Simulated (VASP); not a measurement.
**VASP 6.6.1 run: SrZrO3**

INCAR

```
MAXMIX = 40
LCHARG = .FALSE.
EDIFF = 1E-7
ISIF = 2
METAGGA = RTPSS
IBRION = -1
LREAL = .FALSE.
NELM = 72
NSW = 0
NBANDS = 28
ISMEAR = -1
LWAVE = .FALSE.
ENCUT = 520
SIGMA = 0.02
PREC = Accurate
LASPH = .TRUE.
```

KPOINTS

```
KPOINTS created by Atomic Simulation Environment
0
Gamma
6 6 6
0 0 0
```

POSCAR

```
Sr Zr O
 1.0000000000000000
     4.1061909189000003    0.0000000000000000    0.0000000000000000
     0.0000000000000000    4.1061909189000003    0.0000000000000000
     0.0000000000000000    0.0000000000000000    4.1669308825000000
 Sr  Zr  O
   1   1   3
Cartesian
  0.0000000000000000  0.0000000000000000  0.0000000000000000
  2.0530954594500002  2.0530954594500002  2.0834654412500000
  2.0530954594500002  2.0530954594500002  0.0000000000000000
  2.0530954594500002  0.0000000000000000  2.0834654412500000
  0.0000000000000000  2.0530954594500002  2.0834654412500000
```

The recommended PBE PAW datasets give the neutral cell 40 valence electrons.

Command

```
mpirun -np 1 vasp_std
```

OSZICAR

```
N       E                     dE             d eps       ncg     rms          rms(c)
DAV:   1     0.444289698744E+03    0.44429E+03   -0.22250E+04  2240   0.150E+03
DAV:   2     0.106352332725E+03   -0.33794E+03   -0.32348E+03  2804   0.424E+02
DAV:   3     0.796933382902E+02   -0.26659E+02   -0.26220E+02  3060   0.121E+02
DAV:   4     0.788198975760E+02   -0.87344E+00   -0.87192E+00  3488   0.202E+01
DAV:   5     0.788098946120E+02   -0.10003E-01   -0.99994E-02  2864   0.197E+00    0.116E+02
DAV:   6    -0.321604564499E+02   -0.11097E+03   -0.50413E+02  2260   0.213E+02    0.354E+01
DAV:   7    -0.253467851463E+02    0.68137E+01   -0.29428E+01  3184   0.412E+01    0.217E+01
DAV:   8    -0.256815277547E+02   -0.33474E+00   -0.16434E+00  3220   0.841E+00    0.141E+01
DAV:   9    -0.255096008010E+02    0.17193E+00   -0.16545E+00  2752   0.756E+00    0.235E+00
DAV:  10    -0.255176097292E+02   -0.80089E-02   -0.10305E-01  2988   0.208E+00    0.133E+00
DAV:  11    -0.255170729696E+02    0.53676E-03   -0.25354E-02  3252   0.107E+00    0.886E-01
DAV:  12    -0.255165074469E+02    0.56552E-03   -0.50510E-03  3156   0.509E-01    0.875E-02
DAV:  13    -0.255165870481E+02   -0.79601E-04   -0.32331E-04  3464   0.105E-01    0.671E-02
DAV:  14    -0.255165774276E+02    0.96204E-05   -0.25759E-05  2880   0.340E-02    0.245E-02
DAV:  15    -0.255165769731E+02    0.45454E-06   -0.27387E-06  3264   0.994E-03    0.103E-02
DAV:  16    -0.255165760852E+02    0.88792E-06   -0.76051E-07  3144   0.515E-03    0.135E-03
DAV:  17    -0.255165759889E+02    0.96302E-07   -0.12150E-07  2152   0.228E-03
   1 F= -.25516576E+02 E0= -.25516576E+02  d E =-.260025E-13
```

From OUTCAR

```
k-points           NKPTS =     40   k-points in BZ     NKDIM =     40   number of bands    NBANDS=     28

   NELECT =      40.0000    total number of electrons

   dimension x,y,z NGX =    32 NGY =   32 NGZ =   32
   dimension x,y,z NGXF=    64 NGYF=   64 NGZF=   64

  energy-cutoff  :      520.00
  volume of cell :       70.26
      direct lattice vectors                 reciprocal lattice vectors
     4.106190919  0.000000000  0.000000000     0.243534706  0.000000000  0.000000000
     0.000000000  4.106190919  0.000000000     0.000000000  0.243534706  0.000000000
     0.000000000  0.000000000  4.166930882     0.000000000  0.000000000  0.239984782

 k-points in reciprocal lattice and weights: KPOINTS created by Atomic Simulation Env
   0.00000000  0.00000000  0.00000000       0.005
   0.16666667  0.00000000  0.00000000       0.019
   0.33333333  0.00000000  0.00000000       0.019
   0.50000000  0.00000000  0.00000000       0.009
   0.16666667  0.16666667  0.00000000       0.019
   0.33333333  0.16666667  0.00000000       0.037
   0.50000000  0.16666667  0.00000000       0.019
   0.33333333  0.33333333  0.00000000       0.019
   ...

 E-fermi :   4.3155

 k-point     1 :       0.0000    0.0000    0.0000
  band No.  band energies     occupation
      1     -43.5795      2.00000
      2     -30.0784      2.00000
      3     -21.5268      2.00000
      4     -21.5268      2.00000
      5     -21.5060      2.00000
      6     -13.5600      2.00000
      7     -13.1975      2.00000
      8     -13.1216      2.00000
      9     -11.7934      2.00000
     10     -11.7802      2.00000
     11     -11.7802      2.00000
     12       1.8306      2.00000
     13       1.9298      2.00000
     14       1.9298      2.00000
     15       2.6671      2.00000
     16       2.7169      2.00000
     17       2.7169      2.00000
     18       3.4416      2.00000
     19       3.4882      2.00000
     20       3.4882      2.00000
     21       7.1960      0.00000
     22       7.1960      0.00000
     23       7.2618      0.00000
     24       8.4570      0.00000
     25       8.7303      0.00000
     26       8.8427      0.00000
     27      11.9133      0.00000
     28      12.1351      0.00000

 k-point     2 :       0.1667    0.0000    0.0000
  band No.  band energies     occupation
      1     -43.5782      2.00000
      2     -30.0761      2.00000
      3     -21.6229      2.00000
      4     -21.5244      2.00000
      5     -21.5035      2.00000
      6     -13.5711      2.00000
      7     -13.1353      2.00000
      8     -12.9658      2.00000
      9     -11.7892      2.00000
     10     -11.7758      2.00000
     11     -11.6668      2.00000
     12       1.5857      2.00000
     13       1.7652      2.00000
     14       1.8550      2.00000
     15       2.3997      2.00000
     16       2.4545      2.00000
     17       2.5197      2.00000
     18       2.6616      2.00000
     19       3.3771      2.00000
     20       3.4271      2.00000
     21       7.2985      0.00000
     22       7.8446      0.00000
     23       7.9033      0.00000
     24       9.0168      0.00000
     25       9.1520      0.00000
     26       9.2536      0.00000
     27      11.9612      0.00000
     28      11.9801      0.00000

 ...

  Total        2.4964403      2.4964403      0.6590894      0.0000000      0.0000000      0.0000000
  in kB       56.9294780     56.9294780     15.0300461      0.0000000      0.0000000      0.0000000
  external PRESSURE =      42.9630007 kB  Pullay stress =       0.0000000 kB

 POSITION                                       TOTAL-FORCE (eV/Angst)
 -----------------------------------------------------------------------------------
      0.00000      0.00000      0.00000         0.000000      0.000000      0.000000
      2.05310      2.05310      2.08347         0.000000      0.000000      0.000000
      2.05310      2.05310      0.00000         0.000000      0.000000      0.000000
      2.05310      0.00000      2.08347         0.000000      0.000000      0.000000
      0.00000      2.05310      2.08347         0.000000      0.000000      0.000000
 -----------------------------------------------------------------------------------
    total drift:                                0.000000     -0.000000     -0.000000

  FREE ENERGIE OF THE ION-ELECTRON SYSTEM (eV)
  ---------------------------------------------------
  free  energy   TOTEN  =       -25.5165759889 eV

  energy  without entropy=      -25.5165759889  energy(sigma->0) =      -25.51657599
```

It converged. Results: gap between bands v and c on the k mesh 3.42 eV; least direct gap on the k mesh 3.71 eV; pressure 4.3 GPa. Band v is the last that the valence electrons fill when counted band by band, and c is the next.

On sound settings PBE gives a gap of 3.35 eV on its mesh and a pressure of 5.9 GPa for the intended cell.

The run took about 2.4 min on one core of a shared host (Intel Xeon Platinum 8488C) and held 0.23 GiB at most.
